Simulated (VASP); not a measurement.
VASP runs on ReNCl4 (space group I4) share one base input (PBEsol GGA, plane waves, VASP's PBE PAW potentials (set 64)) and change the settings named in each case.

File POSCAR:
```
ReNCl4
6.498710
 -0.6715235793   0.6715235793   0.3132284715
  0.6715235793  -0.6715235793   0.3132284715
  0.6715235793   0.6715235793  -0.3132284715
Re N Cl
1 1 4
Cartesian
  0.0000000000  -0.0000000000   0.0090335091
 -0.0000000000   0.0000000000   0.2669834200
  0.5805455648  -0.3358155115   0.2685119749
  0.3358155115   0.5805455648   0.2685119749
  0.7625015938   0.3358155115   0.2685119749
 -0.3358155115   0.7625015938   0.2685119749
```

**INCAR**
```
ENCUT=400   ! plane-wave cut-off (eV)
LASPH=.TRUE.   ! aspherical one-centre terms
LWAVE=.FALSE.
PREC=Accurate
ISIF=2   ! forces and stress, cell fixed
LCHARG=.FALSE.
SIGMA=0.01   ! width (eV)
GGA=PS   ! PBEsol
LMAXMIX=6   ! l cut-off of mixed one-centre charges
NELM=100   ! most electronic steps
SYSTEM=ReNCl4
EDIFF=1E-6   ! SCF stop (eV)
ISMEAR=0
ALGO=Normal
LREAL=.FALSE.
```

KPOINTS:
```
Regular mesh
0
Gamma
5 5 5
0 0 0
```

POTCAR, in this order: Re N Cl (PBE.64 set). Program: vasp_std.

```
change                                                                                                                                                              E(σ→0) (eV/atom)  pressure (GPa)  largest force (eV/Å)
------------------------------------------------------------------------------------------------------------------------------------------------------------------  ----------------  --------------  --------------------
base run                                                                                                                                                                     -5.3734           -0.69                 0.744
GGA removed, POTCAR Re N Cl (LDA.64 set)                                                                                                                                           ?               ?                     ?
GGA_COMPAT = .FALSE., LNONCOLLINEAR = .TRUE., LSORBIT = .TRUE., MAGMOM = 0.0 0.0 0.0 0.0 0.0 0.0 0.0 0.0 0.0 0.0 0.0 0.0 0.0 0.0 0.0 0.0 0.0 0.0, program vasp_ncl           -5.4155           -0.69                 0.787
KPOINTS 2×2×2 Γ-centred mesh                                                                                                                                                 -5.3332           -0.57                 0.343
```

Q: What belongs in the gaps?

A: 
- GGA removed, POTCAR Re N Cl (LDA.64 set), E(σ→0) (eV/atom): -5.6494
- GGA removed, POTCAR Re N Cl (LDA.64 set), pressure (GPa): -2.62
- GGA removed, POTCAR Re N Cl (LDA.64 set), largest force (eV/Å): 0.510

Energies of different potentials or functionals have different zeros.  Unless said otherwise, spin-orbit coupling is left out, though it shifts the bands of the heavy elements here. At this cut-off the pressure may carry a Pulay error.

The structure comes from a computed database's ReNCl4 entry (I4); how it stands against other phases isn't given here. The cell was not relaxed at this level, forces remain on its atoms, its lattice was scaled by up to 2.5 %.
